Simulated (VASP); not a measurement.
Input of a VASP 6.6.1 run:

The input POSCAR:

```
GaBAs2                                  
1.0
    0.0000000000      2.6415324104     -2.6415324104
   -2.6415324104      2.6415324104      0.0000000000
    2.5997846300      5.2413170304      2.5997846300
  Ga              B               As            
     1     1     2
Direct
     0.0000272453397684    0.0000272453397684    0.9999182639807439
     0.5013383856709543    0.5013383856709543    0.4959848429870168
     0.6144353203226598    0.6144353203226598    0.1566940390327189
     0.1341990486666177    0.1341990486666177    0.5974028539995204
```

The input INCAR.step1:

```
SYSTEM = GaBAs2
  PREC = Accurate
  ENCUT = 520
  EDIFF = 1E-6
  ISMEAR = 0
  SIGMA = 0.02
  LREAL = .False.
  LASPH = .True.
  NELM = 80
  ALGO = Fast
  ISIF = 2
  LWAVE = .False.
  LCHARG = .True.
  GGA = PS
```

The input KPOINTS.step1:

```
Automatic mesh
0
Gamma
  3 3 3
  0 0 0
```

Contents of INCAR.step2:

```
SYSTEM = GaBAs2
  PREC = Accurate
  ENCUT = 520
  EDIFF = 1E-6
  ISMEAR = 0
  SIGMA = 0.05
  LREAL = .False.
  LASPH = .True.
  NELM = 80
  ALGO = Fast
  ISIF = 2
  LWAVE = .False.
  LCHARG = .False.
  GGA = PS
  ICHARG = 11
```

The input KPOINTS.step2:

```
path GLB1,BZGX,QFP1Z,LP
15
line-mode
reciprocal
 0.0000000000  0.0000000000  0.0000000000  G
 0.0000000000 -0.5000000000  0.0000000000  L

 0.0000000000 -0.5000000000  0.0000000000  L
 0.3750000001 -0.3125000000  0.1875000000  B1

 0.3125000000 -0.3125000000  0.5000000000  B
 0.0000000000  0.0000000000  0.5000000000  Z

 0.0000000000  0.0000000000  0.5000000000  Z
 0.0000000000  0.0000000000  0.0000000000  G

 0.0000000000  0.0000000000  0.0000000000  G
 0.3437500000 -0.3437500000  0.0000000000  X

 0.3437500000 -0.3125000000  0.3437500000  Q
 0.5000000000  0.0000000000  0.5000000000  F

 0.5000000000  0.0000000000  0.5000000000  F
 0.4687499999  0.0000000000  0.6562500000  P1

 0.4687499999  0.0000000000  0.6562500000  P1
 0.0000000000  0.0000000000  0.5000000000  Z

 0.0000000000 -0.5000000000  0.0000000000  L
 0.0000000000 -0.4687499999  0.3437500000  P
```

Potentials or basis: VASP PAW PBE potentials, release 64 (Ga_d, B, As).

Launch:

```console
$ cat potpaw_PBE.64/Ga_d/POTCAR potpaw_PBE.64/B/POTCAR potpaw_PBE.64/As/POTCAR > POTCAR
$ cp INCAR.step1 INCAR
$ cp KPOINTS.step1 KPOINTS
$ mpirun -np 1 vasp_std > vasp.out
$ cp INCAR.step2 INCAR
$ cp KPOINTS.step2 KPOINTS
$ mpirun -np 1 vasp_std > vasp.out
```

(1) What does it give for the band gap on the k mesh?

(2) Estimate the band gap along the path.

## Answers

(1) 0.20 eV, direct.

(2) 0.20 eV, direct.

Caveat: the k mesh is coarse (spacing up to 0.66 Å⁻¹), so the values aren't converged; the log is that of the step along the path at fixed density, whose energy, stress, charges and moments have no meaning.

Timing: the PBEsol band structure behind this (4 atoms in its input) took 84 s of wall time on one MPI rank of Intel Xeon Platinum 8488C (Sapphire Rapids). The host was shared, so the time is rough.
